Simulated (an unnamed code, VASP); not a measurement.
## Cross-check of Si125GeC22 (amorphous Si0.85C0.15) between VASP and the unnamed code

Aim: how closely do two programs agree when they are given the same cell, functional and k mesh? Of the first pair: The structure shown is the start of the unnamed-code relaxation below; VASP solves that cell, so the two are compared at the walk's first step.

Program: the unnamed code. Level of theory: plane waves, with VASP 6.6.1 beside it; PBE. Results are calculated unless marked as measured.

### 1. Set-up

The cell holds 148 atoms: 125 Si, 1 Ge and 22 C. Its edges and angles: a = 13.515 Å, b = 13.515 Å, c = 13.515 Å, α = 90.0°, β = 90.0°, γ = 90.0°. It derives from Si63C11 (amorphous Si0.85C0.15). As first built, before any earlier steps moved the atoms or strained the cell (in the runner's words): 148 atoms (126 Si, 22 C) placed at random at 2.56 g/cm^3, melted at 4500 K for 10 ps at fixed volume with the Erhart-Albe potential (Erhart and Albe, Phys. Rev. B 71, 035211 (2005)). Quenched from 4500 K to 100 K at 50 K/ps and fixed volume, held 5 ps. Nearest the centre at fractional (0.369, 0.376, 0.975): Ge126 at 0.00 Å, Si34 at 2.32 Å, Si6 at 2.34 Å, Si114 at 2.34 Å, Si10 at 2.36 Å, Si37 at 3.24 Å, Si120 at 3.30 Å, C132 at 3.32 Å.

### 2. The unnamed code: relaxation, PBE

The unnamed code runs on its default PAW (the set named soft_2) files.

The two programs are compared at the cell with which this relaxation starts, whose forces are those of its first step.

input.yaml reads:

```yaml
crystal:
  lattice:
    - [13.5152, 0.0, 0.0]
    - [0.0, 13.5152, 0.0]
    - [0.0, 0.0, 13.5152]
  atoms:
    - { symbol: Si, position: [0.55576, 0.17414, 0.97444] }
    - { symbol: Si, position: [0.17759, 0.98796, 0.31032] }
[... 2 atom lines left out ...]
    - { symbol: Si, position: [0.33643, 0.03658, 0.84724] }
    - { symbol: Si, position: [0.39363, 0.22832, 0.06283] }
[... 3 atom lines left out ...]
    - { symbol: Si, position: [0.52389, 0.37311, 0.89354] }
    - { symbol: Si, position: [0.0865, 0.29308, 0.92747] }
[... 1 atom line left out ...]
    - { symbol: Si, position: [0.99318, 0.43195, 0.88849] }
[... 1 atom line left out ...]
    - { symbol: Si, position: [0.62803, 0.09803, 0.8215] }
[... 2 atom lines left out ...]
    - { symbol: Si, position: [0.63649, 0.49446, 0.09] }
[... 1 atom line left out ...]
    - { symbol: Si, position: [0.1076, 0.31768, 0.09736] }
[... 1 atom line left out ...]
    - { symbol: Si, position: [0.37748, 0.62054, 0.07565] }
[... 1 atom line left out ...]
    - { symbol: Si, position: [0.41881, 0.59839, 0.31949] }
[... 1 atom line left out ...]
    - { symbol: Si, position: [0.49094, 0.48596, 0.59926] }
[... 4 atom lines left out ...]
    - { symbol: Si, position: [0.47977, 0.45093, 0.24259] }
[... 2 atom lines left out ...]
    - { symbol: Si, position: [0.23499, 0.35132, 0.87018] }
[... 2 atom lines left out ...]
    - { symbol: Si, position: [0.41764, 0.42587, 0.74539] }
[... 1 atom line left out ...]
    - { symbol: Si, position: [0.26315, 0.29315, 0.58111] }
[... 8 atom lines left out ...]
    - { symbol: Si, position: [0.569, 0.87147, 0.60671] }
[... 3 atom lines left out ...]
    - { symbol: Si, position: [0.2996, 0.10617, 0.34683] }
    - { symbol: Si, position: [0.53472, 0.63597, 0.99885] }
    - { symbol: Si, position: [0.27613, 0.65576, 0.94464] }
[... 1 atom line left out ...]
    - { symbol: Si, position: [0.9197, 0.54314, 0.16549] }
    - { symbol: Si, position: [0.08025, 0.13457, 0.84846] }
    - { symbol: Si, position: [0.53667, 0.23622, 0.64605] }
[... 6 atom lines left out ...]
    - { symbol: Si, position: [0.28211, 0.65419, 0.5511] }
    - { symbol: Si, position: [0.17451, 0.46727, 0.16539] }
[... 1 atom line left out ...]
    - { symbol: Si, position: [0.91108, 0.81305, 0.27432] }
[... 2 atom lines left out ...]
    - { symbol: Si, position: [0.21694, 0.03926, 0.6139] }
[... 12 atom lines left out ...]
    - { symbol: Si, position: [0.75608, 0.03744, 0.93131] }
[... 2 atom lines left out ...]
    - { symbol: Si, position: [0.04065, 0.60031, 0.41148] }
    - { symbol: Si, position: [0.08229, 0.59981, 0.10072] }
[... 3 atom lines left out ...]
    - { symbol: Si, position: [0.86126, 0.76502, 0.10846] }
    - { symbol: Si, position: [0.21869, 0.05808, 0.10711] }
[... 7 atom lines left out ...]
    - { symbol: Si, position: [0.85044, 0.15665, 0.5091] }
[... 3 atom lines left out ...]
    - { symbol: Si, position: [0.02857, 0.07107, 0.30164] }
[... 5 atom lines left out ...]
    - { symbol: Si, position: [0.47685, 0.08597, 0.55575] }
[... 2 atom lines left out ...]
    - { symbol: Si, position: [0.49177, 0.00134, 0.77416] }
[... 1 atom line left out ...]
    - { symbol: Si, position: [0.78808, 0.81089, 0.85185] }
[... 2 atom lines left out ...]
    - { symbol: Si, position: [0.81629, 0.74038, 0.6913] }
    - { symbol: Si, position: [0.20231, 0.49695, 0.78904] }
[... 2 atom lines left out ...]
    - { symbol: Si, position: [0.93235, 0.25859, 0.62464] }
[... 2 atom lines left out ...]
    - { symbol: Si, position: [0.39836, 0.81299, 0.3582] }
[... 3 atom lines left out ...]
    - { symbol: C, position: [0.37458, 0.60121, 0.85129] }
[... 1 atom line left out ...]
    - { symbol: C, position: [0.33696, 0.53083, 0.78742] }
    - { symbol: C, position: [0.62401, 0.47826, 0.23936] }
[... 8 atom lines left out ...]
    - { symbol: C, position: [0.48085, 0.63013, 0.86491] }
[... 5 atom lines left out ...]
    - { symbol: C, position: [0.98356, 0.27756, 0.14803] }
kpoints:
  mp_grid: { grid: [1, 1, 1] }
hamiltonian:
  xc: pbe
scf:
  occupations: { method: gaussian, width: 0.025 }
output:
  forces: true
  eigenvalues: true
relax:
  f_tol: 0.05
  max_steps: 90
```

Started as:

```
$ dft run input.yaml --threads 4 --pin off --max-ram 8192MiB --backend cpu --events-out ev --progress --plain --runs-dir out
```

Numbers of over 12 decimals in the logs are rounded to 6 here.

What it wrote:

```text
Engine: dft, aarch64-unknown-linux-gnu
Pseudopotentials: kind: paw
Pseudopotential: Si, paw, valence charge 4, recommended cutoff 420 eV (normal), Si.paw
Pseudopotential: Ge, paw, valence charge 14, recommended cutoff 420 eV (normal), Ge.paw
Pseudopotential: C, paw, valence charge 4, recommended cutoff 420 eV (normal), C.paw
Functional definition: PBE
  parameter kappa = 0.804
  parameter beta = 0.066725
  exchange = pbe_x(kappa = kappa, mu = beta*pi^2/3)
  correlation = pbe_c(beta = beta)
Crystal: 148 atoms, lattice volume = 2468.695 Å³
Basis set: ecut = 420 eV, 48489 PW (Γ), exchange–correlation on 192×192×192 points (8 copies of the dense FFT grid, shifted against one another)
Bands: 449, of which v1, the nominal top of the filled ones, is band 301 counted from 1 (300 counted from 0)
Symmetry: 1 space group operations
Space group: P1 (ITA 1), of the structure as read, at distance tolerance 1.4e-4 Å
k-points: 1
Non-local potential: Si, projectors of the file, l = 0: 2, l = 1: 2, l = 2: 2
Non-local potential: Ge, projectors of the file, l = 0: 2, l = 1: 2, l = 2: 3, l = 3: 1
Non-local potential: C, projectors of the file, l = 0: 2, l = 1: 2, l = 2: 1
PAW form: soft (Blöchl's): semilocal exchange-correlation on the pseudo side does not see the compensation charge
PAW one-centre angular grid: Si, 110 points (default); XC on 64 Gauss nodes
PAW one-centre angular grid: Ge, 590 points (default); XC on 64 Gauss nodes
PAW one-centre angular grid: C, 110 points (default); XC on 64 Gauss nodes
Initial density: superposition of atomic densities (neutral atoms: chi_scale 0, normalization atom), corrected by the library's trained network
Initial wavefunctions: pseudopotential atomic-orbital guess
Functional: x = pbe(κ = 0.804, μ = 0.219515), c = pbe(β = 0.066725)
SCF iter   1: F=—  HF=-89240.326348 eV  |F-HF|=—  |Δ(HF+E_count)|=         —  Δρ=4.37e-3  dr2=1.11e0  ethr=1.77e-3  ⟨swp⟩=6.0  Hψ=2073  notcnv=0  defer=63
preconditioner: auto → Resta (q_TF=auto, 2.156 Å⁻¹)  ε∞=5.7  [insulator: Δε(μ)=0.188 eV  Ē_g=8.419 eV  σ=0.025 eV  W_gap=1.00  n_scr=436 (ndim 8)  ℏωp=18.2 eV  f_vac=0.000  D(μ)=0.00/eV (n_scr^D=0)  ε∞_Penn≈5.7]
SCF iter   2: F=—  HF=-89240.188016 eV  |F-HF|=—  |Δ(HF+E_count)|=   1.38e-1  Δρ=2.32e-3  dr2=2.41e-1  ethr=1.84e-4  ⟨swp⟩=2.0  Hψ=522  notcnv=0  defer=115
SCF iter   3: F=—  HF=-89240.152697 eV  |F-HF|=—  |Δ(HF+E_count)|=   3.53e-2  Δρ=4.16e-4  dr2=6.05e-3  ethr=4.00e-5  ⟨swp⟩=2.0  Hψ=470  notcnv=0  defer=137
SCF iter   4: F=—  HF=-89240.153469 eV  |F-HF|=—  |Δ(HF+E_count)|=   7.72e-4  Δρ=1.30e-4  dr2=6.31e-4  ethr=1.00e-6  ⟨swp⟩=2.0  Hψ=750  notcnv=0  defer=137
SCF iter   5: F=—  HF=-89240.153701 eV  |F-HF|=—  |Δ(HF+E_count)|=   2.32e-4  Δρ=3.83e-5  dr2=7.77e-5  ethr=1.05e-7  ⟨swp⟩=2.0  Hψ=613  notcnv=0  defer=137
SCF iter   6: F=-89240.153718 eV  HF=-89240.153728 eV  |F-HF|=1.00e-5  |Δ(HF+E_count)|=   2.73e-5  Δρ=1.75e-5  dr2=9.79e-6  ethr=1.04e-8  ⟨swp⟩=14.0  Hψ=2839  notcnv=0
SCF 1 converged in 6 iterations: F = -89240.153718 eV  dr2 = 9.79e-6
  greatest PAW one-centre occupation: 0.998 electrons in one spin orbital (limit 2), on the Ge atom at site 44 (counted from 0), in its partial waves of l = 2
relax step   1: F+E_penalty+E_count = -89240.15371818 eV  Δ(F+E_penalty+E_count) = +0.000e0 eV  max|allowed force component| = 4.979e-1 eV/Å  Δτ_max = 0.0000 Å  (6 SCF iters, dr2 threshold 6.25e-5 eV, accepted)
Initial density: handed on by an earlier stage of this run
Initial wavefunctions: those handed on with the density
iter 1 solved again at ethr=4.64e-6 eV; its pass at ethr=3.10e-3 eV (dr2=2.79e-2 eV) is discarded
SCF iter   1: F=—  HF=-89240.211361 eV  |F-HF|=—  |Δ(HF+E_count)|=         —  Δρ=8.09e-4  dr2=2.78e-2  ethr=4.64e-6  ⟨swp⟩=2.0  Hψ=1149  notcnv=0  defer=137
preconditioner: auto → Resta (q_TF=auto, 2.156 Å⁻¹)  ε∞=5.7  [insulator: Δε(μ)=0.150 eV  Ē_g=8.417 eV  σ=0.025 eV  W_gap=1.00  n_scr=436 (ndim 8)  ℏωp=18.2 eV  f_vac=0.000  D(μ)=0.01/eV (n_scr^D=0)  ε∞_Penn≈5.7]
SCF iter   2: F=—  HF=-89240.208297 eV  |F-HF|=—  |Δ(HF+E_count)|=   3.06e-3  Δρ=4.30e-4  dr2=4.95e-3  ethr=4.62e-6  ⟨swp⟩=2.0  Hψ=421  notcnv=0  defer=137
SCF iter   3: F=—  HF=-89240.207483 eV  |F-HF|=—  |Δ(HF+E_count)|=   8.13e-4  Δρ=7.80e-5  dr2=1.54e-4  ethr=8.22e-7  ⟨swp⟩=2.0  Hψ=613  notcnv=0  defer=137
iter 4 did not close the SCF: its close was put off for the readings that it lacked (scf_convergence_deferred on its scf_iter line)
SCF iter   4: F=-89240.207468 eV  HF=-89240.207481 eV  |F-HF|=1.24e-5  |Δ(HF+E_count)|=   2.79e-6  Δρ=2.00e-5  dr2=1.12e-5  ethr=2.55e-8  ⟨swp⟩=2.0  Hψ=613  notcnv=0  defer=137
iter 5 did not close the SCF: its close was put off for the readings that it lacked (scf_convergence_deferred on its scf_iter line)
[...]
- { symbol: Si, position: [0.736364, 0.964598, 0.596549] }
    - { symbol: Si, position: [0.026405, 0.689244, 0.844863] }
    - { symbol: Ge, position: [0.367212, 0.378223, 0.975780] }
    - { symbol: Si, position: [0.337653, 0.916083, 0.625435] }
    - { symbol: Si, position: [0.072601, 0.966048, 0.557179] }
    - { symbol: Si, position: [0.569021, 0.871622, 0.606816] }
    - { symbol: Si, position: [0.639814, 0.318150, 0.039691] }
    - { symbol: Si, position: [0.887669, 0.556758, 0.337761] }
    - { symbol: Si, position: [0.848557, 0.439534, 0.977131] }
    - { symbol: Si, position: [0.299658, 0.106201, 0.346629] }
    - { symbol: Si, position: [0.534705, 0.635781, 0.998782] }
    - { symbol: Si, position: [0.276178, 0.655254, 0.944573] }
    - { symbol: Si, position: [0.338301, 0.710053, 0.216756] }
    - { symbol: Si, position: [0.919518, 0.543084, 0.165347] }
    - { symbol: Si, position: [0.080132, 0.134016, 0.848270] }
    - { symbol: Si, position: [0.536734, 0.236378, 0.645394] }
    - { symbol: Si, position: [0.607009, 0.599221, 0.805707] }
    - { symbol: Si, position: [0.220212, 0.904971, 0.866077] }
    - { symbol: Si, position: [0.430110, 0.902961, 0.020891] }
    - { symbol: Si, position: [0.879885, 0.373810, 0.137373] }
    - { symbol: Si, position: [0.364550, 0.934454, 0.233366] }
    - { symbol: Si, position: [0.693254, 0.173911, 0.680705] }
    - { symbol: Si, position: [0.281960, 0.654299, 0.551406] }
    - { symbol: Si, position: [0.173217, 0.467467, 0.166361] }
    - { symbol: Si, position: [0.272211, 0.271084, 0.314787] }
[...]
- { symbol: Si, position: [0.816626, 0.740214, 0.691495] }
    - { symbol: Si, position: [0.202061, 0.497835, 0.787759] }
    - { symbol: Si, position: [0.477128, 0.224943, 0.815495] }
    - { symbol: Si, position: [0.638540, 0.788631, 0.205464] }
    - { symbol: Si, position: [0.932287, 0.258497, 0.624405] }
    - { symbol: Si, position: [0.529815, 0.097957, 0.224169] }
    - { symbol: Si, position: [0.445026, 0.984636, 0.407482] }
    - { symbol: Si, position: [0.398452, 0.813301, 0.358359] }
    - { symbol: C, position: [0.720792, 0.00642598, 0.065002] }
    - { symbol: C, position: [0.670458, 0.652988, 0.194967] }
    - { symbol: C, position: [0.694397, 0.697311, 0.629389] }
    - { symbol: C, position: [0.374641, 0.600832, 0.851009] }
    - { symbol: C, position: [0.655905, 0.622369, 0.371559] }
    - { symbol: C, position: [0.336977, 0.530830, 0.786737] }
    - { symbol: C, position: [0.624240, 0.478286, 0.239738] }
    - { symbol: C, position: [0.525488, 0.746069, 0.675243] }
    - { symbol: C, position: [0.675158, 0.386721, 0.291357] }
    - { symbol: C, position: [0.729436, 0.106412, 0.562600] }
    - { symbol: C, position: [0.812879, 0.815099, 0.378319] }
    - { symbol: C, position: [0.793973, 0.944523, 0.844364] }
    - { symbol: C, position: [0.415350, 0.051905, 0.287671] }
    - { symbol: C, position: [0.650164, 0.582861, 0.270574] }
    - { symbol: C, position: [0.226945, 0.940320, 0.185813] }
    - { symbol: C, position: [0.480768, 0.629940, 0.864809] }
    - { symbol: C, position: [0.470626, 0.968952, 0.639604] }
    - { symbol: C, position: [0.180053, 0.856074, 0.120891] }
    - { symbol: C, position: [0.854662, 0.375245, 0.656041] }
    - { symbol: C, position: [0.614523, 0.685914, 0.694916] }
    - { symbol: C, position: [0.763001, 0.164283, 0.251524] }
    - { symbol: C, position: [0.983695, 0.277526, 0.147913] }
```

Run time: 98 s. Hardware: 4 threads of Arm Neoverse V2, shared host; peak memory 3.2 GiB.

### 3. VASP: single point, PBE, start cell, pair 1

The same cell, functional, mesh and smearing now go to VASP, with its own data sets.

Lines of VASP's logs that name or quote its potential files are left out.

INCAR reads:

```
SYSTEM = Si125GeC22
PREC = Accurate
ENCUT = 520
EDIFF = 1E-06
NELM = 120
ISMEAR = 0
SIGMA = 0.025
LREAL = Auto
ALGO = Normal
GGA = PE
NBANDS = 404
LORBIT = 11
LWAVE = .FALSE.
LCHARG = .FALSE.
ISIF = 2
LASPH = .TRUE.
GGA_COMPAT = .FALSE.
EFERMI = MIDGAP
```

POSCAR reads:

```
Si125GeC22
1.0
   13.5152000000      0.0000000000      0.0000000000
    0.0000000000     13.5152000000      0.0000000000
    0.0000000000      0.0000000000     13.5152000000
Si Ge C
125 1 22
Direct
    0.5557594412      0.1741372677      0.9744435894
    0.1775926364      0.9879617024      0.3103172724
[... 2 atom lines left out ...]
    0.3364286137      0.0365810347      0.8472386646
    0.3936308749      0.2283207056      0.0628329584
[... 3 atom lines left out ...]
    0.5238916183      0.3731132355      0.8935420859
    0.0865026045      0.2930774239      0.9274668521
[... 1 atom line left out ...]
    0.9931780514      0.4319506926      0.8884885166
[... 1 atom line left out ...]
    0.6280336214      0.0980303658      0.8214972771
[... 2 atom lines left out ...]
    0.6364907660      0.4944580916      0.0900023677
[... 1 atom line left out ...]
    0.1075973718      0.3176793536      0.0973570498
[... 1 atom line left out ...]
    0.3774786907      0.6205383568      0.0756481591
[... 1 atom line left out ...]
    0.4188099325      0.5983929206      0.3194921274
[... 1 atom line left out ...]
    0.4909435302      0.4859565526      0.5992586125
[... 4 atom lines left out ...]
    0.4797709246      0.4509293240      0.2425935243
[... 2 atom lines left out ...]
    0.2349872736      0.3513229549      0.8701832011
[... 2 atom lines left out ...]
    0.4176408784      0.4258686516      0.7453903753
[... 1 atom line left out ...]
    0.2631481591      0.2931514147      0.5811086776
[... 8 atom lines left out ...]
    0.6399017403      0.3182120871      0.0399772108
[... 3 atom lines left out ...]
    0.5347164674      0.6359728306      0.9988531431
    0.2761335385      0.6557579614      0.9446401089
    0.3384115662      0.7095936427      0.2160826329
[... 1 atom line left out ...]
    0.0802503848      0.1345670060      0.8484595123
    0.5366698236      0.2362229194      0.6460503729
    0.6068796614      0.5991106310      0.8056706523
[... 6 atom lines left out ...]
    0.1745072215      0.4672664851      0.1653915591
    0.2721676335      0.2709763821      0.3146087368
[... 1 atom line left out ...]
    0.6034316917      0.4357168225      0.7546022256
[... 2 atom lines left out ...]
    0.5184237007      0.2655528590      0.1777332189
[... 12 atom lines left out ...]
    0.2404107967      0.2235335030      0.1533014680
[... 2 atom lines left out ...]
    0.0822925299      0.5998135433      0.1007236297
    0.4305004735      0.3348230141      0.3641899491
[... 3 atom lines left out ...]
    0.2186871078      0.0580827513      0.1071090328
    0.2249319285      0.1280928140      0.7587383095
[... 7 atom lines left out ...]
    0.7594264236      0.3126627797      0.9067272404
[... 3 atom lines left out ...]
    0.3196771043      0.2738768202      0.7438587664
[... 5 atom lines left out ...]
    0.1180078726      0.5730806795      0.9273706641
[... 2 atom lines left out ...]
    0.3485409021      0.4611696460      0.1245412573
[... 1 atom line left out ...]
    0.3595285308      0.0653486445      0.0114019770
[... 2 atom lines left out ...]
    0.2023129513      0.4969515804      0.7890375281
    0.4767225050      0.2249763230      0.8163475198
[... 2 atom lines left out ...]
    0.5295667101      0.0980599621      0.2242808098
[... 2 atom lines left out ...]
    0.3690733396      0.3756585178      0.9750207174
[... 3 atom lines left out ...]
    0.3745782526      0.6012119687      0.8512933586
[... 1 atom line left out ...]
    0.3369613472      0.5308319522      0.7874171303
    0.6240085237      0.4782615130      0.2393601279
[... 8 atom lines left out ...]
    0.4808511898      0.6301275601      0.8649076595
[... 5 atom lines left out ...]
    0.9835592518      0.2775615603      0.1480333254
```

KPOINTS reads:

```
Automatic mesh
0
Gamma
1 1 1
0 0 0
```

PAW data sets: Si, Ge_d and C (PBE family, release 64).

Started as:

```
$ export OMP_NUM_THREADS=3
$ mpirun -np 1 vasp_gam
```

What it wrote:

```text
[banner, memory and clock lines left out]
running    1 mpi-ranks, on    1 nodes
[...]
Offloading initialized ...    1 GPUs detected
[...]
LDA part: xc-table for (Slater+PW92), standard interpolation
 POSCAR, INCAR and KPOINTS ok, starting setup
[...]
entering main loop
       N       E                     dE             d eps       ncg     rms          rms(c)
DAV:   1     0.367554653859E+04    0.36755E+04   -0.26816E+05   808   0.143E+03
DAV:   2    -0.290152859351E+03   -0.39657E+04   -0.36902E+04   984   0.263E+02
DAV:   3    -0.843249673907E+03   -0.55310E+03   -0.52866E+03  1004   0.107E+02
DAV:   4    -0.876148934303E+03   -0.32899E+02   -0.32301E+02  1016   0.286E+01
[...]
DAV:  16    -0.833798550255E+03    0.37289E-05   -0.11031E-04  1032   0.187E-02    0.236E-02
DAV:  17    -0.833798562838E+03   -0.12583E-04   -0.11495E-04  1008   0.131E-02    0.114E-02
DAV:  18    -0.833798562924E+03   -0.85817E-07   -0.95081E-06   960   0.536E-03
   1 F= -.83379856E+03 E0= -.83379856E+03  d E =-.338902E-05
```

From OUTCAR (step 3):

```text
  Total        4.0673944     42.1768772     40.9298535    -21.4520240    -10.2038536     -9.7077675
  in kB        2.6397296     27.3726960     26.5633804    -13.9223140     -6.6222774     -6.3003187
  external PRESSURE =      18.8586020 kB  Pullay stress =       0.0000000 kB

 POSITION                                       TOTAL-FORCE (eV/Angst)
 -----------------------------------------------------------------------------------
      7.51120      2.35350     13.16980         0.007836     -0.000907     -0.004291
      2.40020     13.35250      4.19400        -0.003439      0.007719      0.011552
[...]
9.75850     11.70560      1.02900        -0.002556     -0.016569      0.005490
     11.01790      1.03220      2.02340         0.014889     -0.005708     -0.000829
      0.68390     12.15410      0.93940        -0.017832      0.010116     -0.006307
      4.27450      1.89080      6.96530        -0.007085     -0.003614      0.003837
      6.39160     11.10270      2.21010        -0.003189      0.008054     -0.010768
      7.79450      0.37760      0.95970        -0.009284      0.008997      0.003077
      8.23980      5.01220      7.43340        -0.001603      0.002848      0.005735
      7.28870      9.07340      5.72230        -0.003594      0.000290      0.002017
      6.99300     11.76170     11.90120        -0.003593      0.007871      0.000192
     11.39940      3.16380      4.76780         0.001703      0.003673      0.001022
     10.21860      0.50600     12.58680         0.001443     -0.000701     -0.005227
[...]
-----------------------------------------------------------------------------------
    total drift:                                0.024249      0.019427     -0.018405

  FREE ENERGIE OF THE ION-ELECTRON SYSTEM (eV)
  ---------------------------------------------------
  free  energy   TOTEN  =      -833.7985629240 eV

  energy  without entropy=     -833.7985595350  energy(sigma->0) =     -833.79856123

[... 3 further parts left out ...]
[key lines of the parts left out:]
E-fermi :   7.0712
```

The run ends at a pressure of 1.89 GPa, with forces up to 0.59 eV/Å.

[end of part 1 of 2]

[Lines on the potential files, build, host, timing and source positions are cut from VASP's logs without a mark.]

[Logs are printed without paths, hosts, clocks, repeated set-up lines and the standing remarks that a program may print on its own settings, such as how far it seeks lower states.]

[Hosts, paths, dates, database ids (printed as entryN), source tags and the programs' standing remarks are cut or masked in the printed files.]

[VASP runs that did not converge can be left out without a line of their own.]
